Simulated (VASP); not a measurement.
Input:

```xyz
8
Lattice="1.5470 -2.6795 0.0000 1.5470 2.6795 0.0000 0.0000 0.0000 10.1280" Properties=species:S:1:pos:R:3 pbc="T T T"
Si     0.0000     0.0000     0.0032
Si     0.0000     0.0000     5.0672
Si     1.5470    -0.8932     7.5988
Si     1.5470     0.8932     2.5348
C      0.0000     0.0000     8.2326
C      0.0000     0.0000     3.1686
C      1.5470    -0.8932     5.6937
C      1.5470     0.8932     0.6297
```

All values below come from PBE GGA, VASP's PBE PAW potentials (set 64) (plane waves; VASP). Run with 520 eV cut-off, 8×8×3 Γ-centred mesh, Gaussian smearing of 0.010 eV, potentials Si C.

**Question.** Give the electronic dielectric tensor ε∞ (DFPT, local fields included).

**Answer.** 
```
7.13  0.00  0.00
0.00  7.13  0.00
0.00  0.00  7.33
```

**Question.** Give the Born effective charges.

**Answer.** 
```
atom   Z*xx   Z*yy   Z*zz   mean
----  -----  -----  -----  -----
Si1    2.67   2.67   2.90   2.75
Si2    2.67   2.67   2.90   2.75
Si3    2.66   2.66   2.62   2.65
Si4    2.66   2.66   2.62   2.65
C5    -2.65  -2.65  -2.80  -2.70
C6    -2.65  -2.65  -2.80  -2.70
C7    -2.69  -2.69  -2.72  -2.70
C8    -2.69  -2.69  -2.72  -2.70
```

**Question.** And the static tensor with the ions free?

**Answer.** 
```
10.4  0.00  0.00
0.00  10.4  0.00
0.00  0.00  11.0
```

**Question.** Which frequencies do the optical Γ-point modes have (no LO-TO splitting)?

**Answer.** 191 (×2), 198 (×2), 258 (×2), 390, 398, 592, 748 (×2), 757 (×2), 762, 765 (×2), 777 (×2), 814, 885, 894 cm⁻¹.

The compound is SiC in the 4h structure. It was relaxed first.
